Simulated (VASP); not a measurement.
Output of a VASP run:

### OSZICAR
```
       N       E                     dE             d eps       ncg     rms          rms(c)
DAV:   1     0.720367202903E+02    0.72037E+02   -0.65028E+03   778   0.126E+03
DAV:   2    -0.353485908204E+02   -0.10739E+03   -0.10279E+03  1164   0.340E+02
DAV:   3    -0.440953157878E+02   -0.87467E+01   -0.86311E+01  1177   0.101E+02
DAV:   4    -0.442636175230E+02   -0.16830E+00   -0.16779E+00  1234   0.117E+01
DAV:   5    -0.442648189167E+02   -0.12014E-02   -0.12011E-02  1167   0.805E-01    0.169E+01
DAV:   6    -0.397071950388E+02    0.45576E+01   -0.81740E+00  1199   0.279E+01    0.144E+01
DAV:   7    -0.395725632879E+02    0.13463E+00   -0.36579E-01   975   0.720E+00    0.883E+00
DAV:   8    -0.406699642155E+02   -0.10974E+01   -0.52529E-01  1092   0.963E+00    0.106E+00
DAV:   9    -0.397948576809E+02    0.87511E+00   -0.25539E-01  1101   0.741E+00    0.461E-01
DAV:  10    -0.398537291361E+02   -0.58871E-01   -0.58830E-02  1194   0.293E+00    0.482E-01
DAV:  11    -0.398006838221E+02    0.53045E-01   -0.43015E-02  1122   0.255E+00    0.477E-01
DAV:  12    -0.398139504114E+02   -0.13267E-01   -0.93232E-03   806   0.131E+00    0.133E-01
DAV:  13    -0.398134021021E+02    0.54831E-03   -0.20223E-03  1203   0.407E-01    0.489E-02
DAV:  14    -0.398145133449E+02   -0.11112E-02   -0.12092E-03  1042   0.357E-01    0.772E-02
DAV:  15    -0.398142507698E+02    0.26258E-03   -0.34356E-04  1137   0.175E-01    0.676E-03
DAV:  16    -0.398143227565E+02   -0.71987E-04   -0.24700E-05   851   0.736E-02    0.837E-03
DAV:  17    -0.398143241833E+02   -0.14269E-05   -0.15914E-06  1144   0.152E-02    0.542E-03
DAV:  18    -0.398143274238E+02   -0.32404E-05   -0.11733E-06  1001   0.113E-02    0.501E-03
DAV:  19    -0.398143268474E+02    0.57640E-06   -0.17579E-07   908   0.459E-03    0.103E-03
DAV:  20    -0.398143268947E+02   -0.47313E-07   -0.17411E-08   457   0.201E-03
   1 F= -.39814327E+02 E0= -.39814327E+02  d E =-.149895E-11
```

File OUTCAR:
```
------------------------ aborting loop because EDIFF is reached ----------------------------------------
  FORCE on cell =-STRESS in cart. coord.  units (eV):
  Direction    XX          YY          ZZ          XY          YZ          ZX
  --------------------------------------------------------------------------------------
  Total       -1.2954600     -1.2954600     -1.2954600     -0.0000000      0.0000000      0.0000000
  in kB      -65.8467113    -65.8467113    -65.8467113     -0.0000000      0.0000000      0.0000000
  external PRESSURE =     -65.8467113 kB  Pullay stress =       0.0000000 kB
  volume of cell :       31.52
      direct lattice vectors                 reciprocal lattice vectors
     0.000000000  2.507206872  2.507206872    -0.199425108  0.199425108  0.199425108
     2.507206872  0.000000000  2.507206872     0.199425108 -0.199425108  0.199425108
     2.507206872  2.507206872  0.000000000     0.199425108  0.199425108 -0.199425108
 POSITION                                       TOTAL-FORCE (eV/Angst)
 -----------------------------------------------------------------------------------
      0.00000      0.00000      0.00000         0.000000      0.000000     -0.000000
      2.50721      2.50721      2.50721         0.000000      0.000000      0.000000
 -----------------------------------------------------------------------------------
    total drift:                                0.000000      0.000000      0.000000
  FREE ENERGIE OF THE ION-ELECTRON SYSTEM (eV)
  ---------------------------------------------------
  free  energy   TOTEN  =       -39.8143268947 eV

  energy  without entropy=      -39.8143268947  energy(sigma->0) =      -39.81432689
```
(Selected blocks of OUTCAR.)

File POSCAR:
```
EuO
1
    0.0000000000     2.5072068719     2.5072068719
    2.5072068719     0.0000000000     2.5072068719
    2.5072068719     2.5072068719     0.0000000000
Eu O
1 1
Direct
  0.0000000000   0.0000000000   0.0000000000
  0.5000000000   0.5000000000   0.5000000000
```

Problem. Reconstruct the remaining input files.

Solution. One answer among several that fit: the input of the run itself, r2SCAN+rVV10, plane waves, VASP's PBE PAW potentials (set 64).

File KPOINTS:
```
Regular mesh
0
Gamma
 9 9 9
0 0 0
```

### INCAR
```
SYSTEM  =  EuO
PREC  =  Accurate; ENCUT  =  520; LREAL  =  .False.
LASPH  =  .True.
EDIFF  =  1E-7; NELM  =  100; ALGO  =  Normal
LMAXMIX  =  6; LMIXTAU  =  .True.
ISMEAR  =  0; SIGMA  =  0.05
METAGGA  =  R2SCAN; LUSE_VDW  =  .True.; BPARAM  =  11.95
CPARAM  =  0.0093
ISIF  =  2
LWAVE  =  .False.; LCHARG  =  .False.
```

POTCAR, in this order: Eu_2 O (PBE.64 set). Program: vasp_std.

The 4f electrons are frozen in the core of the lanthanide potential, so 4f levels, which can set the real gap, and their magnetism are missing.

The compound is EuO in the rock salt structure. This cell is one point of a volume scan, at 1.06 of the reference volume.
